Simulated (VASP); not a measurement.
VASP runs on HfB$_{2}$ (AlB2 type) share one base input (PBE GGA, plane waves, VASP's PBE PAW potentials (set 64)) and change the settings named in each case.

**POSCAR**
```
HfB2
1
    1.5700000000    -2.7193200000     0.0000000000
    1.5700000000     2.7193200000     0.0000000000
    0.0000000000     0.0000000000     3.4800000000
Hf B
1 2
Direct
  0.0000000000   0.0000000000   0.0000000000
  0.3333330000   0.6666670000   0.5000000000
  0.6666670000   0.3333330000   0.5000000000
```

INCAR:
```
ALGO = Normal
EDIFF = 1E-6
ENCUT = 520
GGA = PE
ISIF = 2
ISMEAR = 1
LASPH = .TRUE.
LCHARG = .FALSE.
LMAXMIX = 6
LREAL = .FALSE.
LWAVE = .FALSE.
NELM = 100
PREC = Accurate
SIGMA = 0.1
SYSTEM = HfB2
```

### KPOINTS
```
kpoints
0
gamma
10 10 8
```

POTCAR, in this order: Hf_pv B (PBE.64 set). Program: vasp_std.

```
change                               E(σ→0) (eV/atom)  −TS (eV)  irreducible k-points
-----------------------------------  ----------------  --------  --------------------
base run                                      -8.7992   -0.0005                    70
KPOINTS 8×8×6 Monkhorst-Pack mesh             -8.7988   -0.0008                    60
KPOINTS 9×9×7 Monkhorst-Pack mesh             -8.7960    0.0000                    48
KPOINTS 10×10×8 Monkhorst-Pack mesh           -8.7999    0.0001                   120
KPOINTS 11×11×9 Monkhorst-Pack mesh           -8.8017    0.0000                    80
```

The energy doesn't move steadily with the mesh: the differences between these rows are k-point sampling error, not physics. The odd Monkhorst-Pack meshes contain Γ, while the even ones are shifted off it.

Unless said otherwise, spin-orbit coupling is left out, though it shifts the bands of the heavy elements here.

Left out are runs that ran out of time, are held back, or changed the cell or the kind of run, fixed moments of cells without a moment, rows past the twelfth, gaps on odd meshes, pressures of charged cells and columns that move by less than the noise.

The compound is HfB2 in the AlB2 type structure. The cell was not relaxed at this level.
